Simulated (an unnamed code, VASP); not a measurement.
# Cross-check of CrTeSe (1T CrSeTe monolayer) between VASP and the unnamed code

Wanted: the spread between two codes on one cell, functional and k mesh. Of the first pair: The structure shown is the end of the unnamed-code relaxation below.

Program: the unnamed code. Level of theory: plane waves, with VASP 6.6.1 beside it; PBE, DFT+U. Results are calculated unless marked as measured.

### Step 1. The starting structure

The cell holds 3 atoms: 1 Cr, 1 Se and 1 Te. Cell: a = 3.614 Å, b = 3.614 Å, c = 16.080 Å, α = 90.0°, β = 90.0°, γ = 120.0°. As first built, before any earlier steps moved the atoms or strained the cell (in the runner's words): own sheet built from covalent radii; start for a relaxation. Vacuum lies along c.

### Step 2. The unnamed code: relaxation, PBE, DFT+U

The unnamed code runs on its default PAW (the set named soft_2) files.

This run makes the geometry at which the two programs are then compared.

Contents of input.yaml:

```yaml
crystal:
  lattice:
    - [3.67696, 0.0, 0.0]
    - [-1.83848, 3.184341, 0.0]
    - [0.0, 0.0, 16.08]
  atoms:
    - { symbol: Cr, position: [0.0, 0.0, 0.50622993], spin: 3.0 }
    - { symbol: Se, position: [0.33333333, 0.66666667, 0.59275502] }
    - { symbol: Te, position: [0.66666667, 0.33333333, 0.40101504] }
magnetization:
  spin_polarized: true
kpoints:
  mp_grid: { grid: [5, 5, 1] }
scf:
  occupations: { method: fermi_dirac, width: 0.05 }
  max_iter: 100
hamiltonian:
  xc: pbe
  hubbard: { sites: [{ species: Cr, l: d, u_eff: 1.75 }] }
relax:
  adjacent_minimum: "off"
  f_tol: 0.05
  max_steps: 40
  cell: { fix: [c, alpha, beta] }
```

Run with:

```
> dft run input.yaml --threads 4 --pin off --max-ram 10240MiB --backend cpu --events-out ev --progress --plain --runs-dir out
```

Numbers of over 12 decimals in the logs are rounded to 6 here.

Output:

```text
Cr: projections on atomic orbitals take those of the free atom [Ne] 3s2 3p6 3d5 4s1, of charge +0.00 (hamiltonian.pseudopotentials.projection_atoms); the dataset's partial waves leave at most 7.0e-7 of an orbital's norm unspanned inside its sphere
Se: projections on atomic orbitals take those of the free atom [Ar] 3d10 4s2 4p4, of charge +0.00 (hamiltonian.pseudopotentials.projection_atoms); the dataset's partial waves leave at most 2.3e-6 of an orbital's norm unspanned inside its sphere
Te: projections on atomic orbitals take those of the free atom [Kr] 4d10 5s2 5p4, of charge +0.00 (hamiltonian.pseudopotentials.projection_atoms); the dataset's partial waves leave at most 7.8e-6 of an orbital's norm unspanned inside its sphere
Engine: dft, aarch64-unknown-linux-gnu
Pseudopotentials: kind: paw
Pseudopotential: Cr, paw, valence charge 14, recommended cutoff 420 eV (normal), Cr.paw
Pseudopotential: Se, paw, valence charge 16, recommended cutoff 420 eV (normal), Se.paw
Pseudopotential: Te, paw, valence charge 16, recommended cutoff 420 eV (normal), Te.paw
Functional definition: PBE
  parameter kappa = 0.804
  parameter beta = 0.066725
  exchange = pbe_x(kappa = kappa, mu = beta*pi^2/3)
  correlation = pbe_c(beta = beta)
Crystal: 3 atoms, lattice volume = 188.276 Å³
Basis set: ecut = 420 eV, 3665 PW (Γ), exchange–correlation on 50×50×216 points (8 copies of the dense FFT grid, shifted against one another)
Bands: 30, of which v1, the nominal top of the filled ones, is band 23 counted from 1 (22 counted from 0)
Symmetry: 6 space group operations
Space group: P3m1 (ITA 156), of the structure as read, at distance tolerance 5.7e-5 Å
Magnetic group: BNS 156.49 (UNI 1279), of the structure as read, at distance tolerance 5.7e-5 Å
k-points: 5 of 25 (time reversal used)
Non-local potential: Cr, projectors of the file, l = 0: 3, l = 1: 2, l = 2: 3, l = 3: 1
Non-local potential: Se, projectors of the file, l = 0: 2, l = 1: 2, l = 2: 3, l = 3: 1
Non-local potential: Te, projectors of the file, l = 0: 2, l = 1: 2, l = 2: 2, l = 3: 2
PAW form: soft (Blöchl's): semilocal exchange-correlation on the pseudo side does not see the compensation charge
PAW one-centre angular grid: Cr, 590 points (default); XC on 64 Gauss nodes
PAW one-centre angular grid: Se, 590 points (default); XC on 64 Gauss nodes
PAW one-centre angular grid: Te, 590 points (default); XC on 64 Gauss nodes
Initial density: superposition of atomic densities (neutral atoms: chi_scale 0, normalization atom)
Starting moments: Σ|m| = 3 μB on 1 of 3 sites
Initial wavefunctions: pseudopotential atomic-orbital guess
Functional: x = pbe(κ = 0.804, μ = 0.219515), c = pbe(β = 0.066725)
SCF iter   1: F=—  HF=-15827.952209 eV  |F-HF|=—  |Δ(HF+E_count)|=         —  Δρ=4.93e-2 (↑4.93e-2 ↓3.25e-2)  dr2=1.62e1  dr2_m=2.21e-1  M=2.137 μB ∫|m|=2.849 μB  β_m=0.30  ethr=3.10e-3  ⟨swp⟩=8.6  Hψ=1434  notcnv=0
preconditioner: auto → none  [metal: Δε(μ)=0.043 eV  Ē_g=8.773 eV  σ=0.050 eV  W_gap=0.21  n_scr=40 (ndim 8)  ℏωp=11.5 eV  f_vac=0.586  D(μ)=5.29/eV (n_scr^D=40)  sad-step TF]
SCF iter   2: F=—  HF=-15826.478754 eV  |F-HF|=—  |Δ(HF+E_count)|=    1.47e0  Δρ=3.21e-2 (↑3.21e-2 ↓1.08e-2)  dr2=2.54e0  dr2_m=6.42e-1  M=2.649 μB ∫|m|=3.848 μB  β_m=1.00  ethr=3.10e-3  ⟨swp⟩=3.4  Hψ=730  notcnv=0  defer=17
preconditioner: auto → Resta (q_TF=auto, 2.157 Å⁻¹)  ε∞=3.0  [insulator: Δε(μ)=0.220 eV  Ē_g=8.134 eV  σ=0.050 eV  W_gap=0.59  n_scr=40 (ndim 8)  ℏωp=11.5 eV  f_vac=0.589  D(μ)=1.78/eV (n_scr^D=6)  ε∞_Penn≈3.0  vacuum switching on, ρ_ref=4.8e-3 e/Å³]
spin=Collinear: Resta preconditioning applied to the charge; magnetization (m = ρ↑ − ρ↓) channel mixes plain (no charge-response kernel on spin).
SCF iter   3: F=—  HF=-15826.372798 eV  |F-HF|=—  |Δ(HF+E_count)|=   1.06e-1  Δρ=5.78e-3 (↑5.78e-3 ↓4.68e-3)  dr2=1.83e-1  dr2_m=4.54e-3  M=2.534 μB ∫|m|=3.871 μB  β_m=0.30  ethr=3.10e-3  ⟨swp⟩=2.9  Hψ=441  notcnv=0  defer=17
SCF iter   4: F=—  HF=-15826.417966 eV  |F-HF|=—  |Δ(HF+E_count)|=   4.52e-2  Δρ=3.78e-3 (↑3.78e-3 ↓3.10e-3)  dr2=6.71e-2  dr2_m=2.08e-3  M=2.584 μB ∫|m|=3.885 μB  β_m=1.00  ethr=3.98e-4  ⟨swp⟩=2.3  Hψ=446  notcnv=0  defer=16
SCF iter   5: F=—  HF=-15826.449184 eV  |F-HF|=—  |Δ(HF+E_count)|=   3.12e-2  Δρ=1.19e-3 (↑1.19e-3 ↓9.72e-4)  dr2=6.63e-3  dr2_m=9.68e-4  M=2.608 μB ∫|m|=3.931 μB  β_m=1.00  ethr=1.46e-4  ⟨swp⟩=2.3  Hψ=416  notcnv=0  defer=16
SCF iter   6: F=—  HF=-15826.473297 eV  |F-HF|=—  |Δ(HF+E_count)|=   2.41e-2  Δρ=1.46e-3 (↑1.46e-3 ↓3.52e-4)  dr2=9.77e-3  dr2_m=6.95e-4  M=2.625 μB ∫|m|=3.958 μB  β_m=1.00  ethr=1.44e-5  ⟨swp⟩=2.5  Hψ=529  notcnv=0  defer=16
SCF iter   7: F=—  HF=-15826.485811 eV  |F-HF|=—  |Δ(HF+E_count)|=   1.25e-2  Δρ=2.24e-4 (↑2.24e-4 ↓1.83e-4)  dr2=2.41e-4  dr2_m=1.93e-5  M=2.624 μB ∫|m|=3.951 μB  β_m=1.00  ethr=1.44e-5  ⟨swp⟩=2.3  Hψ=404  notcnv=0  defer=16
[...]
SCF 3 converged in 8 iterations: F = -15826.574109 eV  dr2 = 2.71e-8
relax step   3: F+E_penalty+E_count = -15826.57410853 eV  Δ(F+E_penalty+E_count) = -9.535e-3 eV  max|allowed force component| = 1.649e-1 eV/Å  Δτ_max = 0.0422 Å  P = +0.161 GPa  Ω = 181.455 Å³  energy of the carried Pulay correction = +4.796e-4 eV  fix = [c, alpha, beta]  reactions: c +0.159 GPa  (8 SCF iters, dr2 threshold 3.00e-7 eV, accepted)
[...]
relax step   4: F+E_penalty+E_count = -15826.57596739 eV  Δ(F+E_penalty+E_count) = -1.859e-3 eV  max|allowed force component| = 4.589e-3 eV/Å  Δτ_max = 0.0118 Å  P = -0.016 GPa  Ω = 181.868 Å³  energy of the carried Pulay correction = +4.501e-4 eV  fix = [c, alpha, beta]  reactions: c +0.002 GPa  (8 SCF iters, dr2 threshold 3.00e-7 eV, accepted)
[...]
relax step   5: F+E_penalty+E_count = -15826.57555431 eV  Δ(F+E_penalty+E_count) = +4.131e-4 eV  max|allowed force component| = 4.589e-3 eV/Å  Δτ_max = 0.0000 Å  P = -0.016 GPa  Ω = 181.868 Å³  fix = [c, alpha, beta]  reactions: c +0.002 GPa  stress off target by 2.51e-2 GPa on what of the cell is left free  SCF on the basis re-selected at this cell (its energy is not comparable with the rows above)  (8 SCF iters)
basis re-selected at this cell: Δ(F+E_penalty+E_count) = +4.131e-4 eV, ΔP = -0.001 GPa vs the last step (what re-selecting the basis moved, of the pressure what is left beyond the Pulay correction that the steps carried, after the strain that the cell walked since its last selection, with what the two solves' SCF thresholds leave and, on support functions, any second-order correction that the steps lacked; it is no m [...]
SCF converged after 8 iterations
Magnetization: 2.6405 μB (24.3202 up, 21.6798 down)
Absolute magnetization: 3.8690 μB (∫|ρ↑−ρ↓|, with the PAW one-centre terms)
Spin contamination: 0.3389 ħ² per cell (⟨S²⟩ above its minimum at these occupations)
Per-site moments (μB) at R_I (Å): [(2.884142, 1.022535), (-0.216434, 1.022535), (-0.174627, 1.153049)]
Free energy (F): -15826.575554 eV
Harris-Foulkes:  -15826.575554 eV  (|F-HF|=1.46e-11)
Internal energy: -15826.561994 eV  (E = F + TS)
E sigma→0 (E₀):  -15826.568774 eV
Entropy (-TS):   -0.013561 eV (-4.520 meV/atom)
Fermi energy:    0.489808 eV
--- Per-component energies (eV) ---
  E_band       = -1284.774846
  E_kinetic    = 639.487910
  E_local      = -26935.344923  (includes V_loc(G=0)·N_el)
  E_nonlocal   = -823.144767
  E_hartree    = 13309.341029
  E_xc         = -366.348849
  E_vxc        = -377.888384  (∫ρ·V_xc dr)
  E_hubbard    = 1.086095  (on-site DFT+U / exact-exchange correction)
  E_vhub       = -2.099388  (the Hubbard potential's part of the band-sum identity)
  E_paw        = -7771.673159  (= ΣΔE_a)
  E_vpaw       = -404.467061  (= ΣTr[D̂ρ^β])
  E_aug_tail   = -0.000360  (compensation charges beyond the density's cutoff)
  E_ewald      = 6120.035032
  E_smearing   = -0.013561  (= −TS)
  E_closure    = -0.000000  (closes the sum)
  Σ components = -15826.575554   (vs F -15826.575554, Δ=0.00e0)
--- Forces (eV/Å), atoms counted from 1 ---
  atom   1  Cr    -0.00000000    -0.00000000     0.00458866
  atom   2  Se     0.00000000    -0.00000000    -0.00181310
  atom   3  Te     0.00000000    -0.00000000    -0.00277517
  max |Σ_I F_I| component: 3.91e-7 eV/Å
--- Stress (GPa, compression-positive) ---
       -0.025096       0.000000       0.000000
       -0.000000      -0.025096      -0.000000
        0.000000      -0.000000       0.001650
  P = ⅓ Tr σ = -0.0162 GPa (-0.162 kbar)
Occupation matrices written to <dir>
--- Relaxed structure (4 steps of the walk, 4 accepted, 1 SCFs on fresh bases) ---
  F+E_penalty+E_count = -15826.57555431 eV   max|allowed force component| = 4.589e-3 eV/Å   (the final SCF, on the basis selected at the relaxed cell)
  cell:  # Å, volume = 181.8682 Å³
    - [3.613849, 0.0, 0]
    - [-1.806925, 3.129685, 0]
    - [0, 0, 16.08]
  atoms:
    - { symbol: Cr, position: [3.312324382763506e-18, 0, 0.510815] }
    - { symbol: Se, position: [0.333333, 0.666667, 0.594053] }
    - { symbol: Te, position: [0.666667, 0.333333, 0.395132] }
```

Run time: 12 s. Hardware: 4 threads of Arm Neoverse V1, shared host; peak memory 0.58 GiB.

[end of part 1 of 2]

[Lines on the potential files, build, host, timing and source positions are cut from VASP's logs without a mark.]

[Logs are printed without paths, hosts, clocks, repeated set-up lines and the standing remarks that a program may print on its own settings, such as how far it seeks lower states.]

[Hosts, paths, dates, database ids (printed as entryN), source tags and the programs' standing remarks are cut or masked in the printed files.]

[VASP runs that did not converge can be left out without a line of their own.]
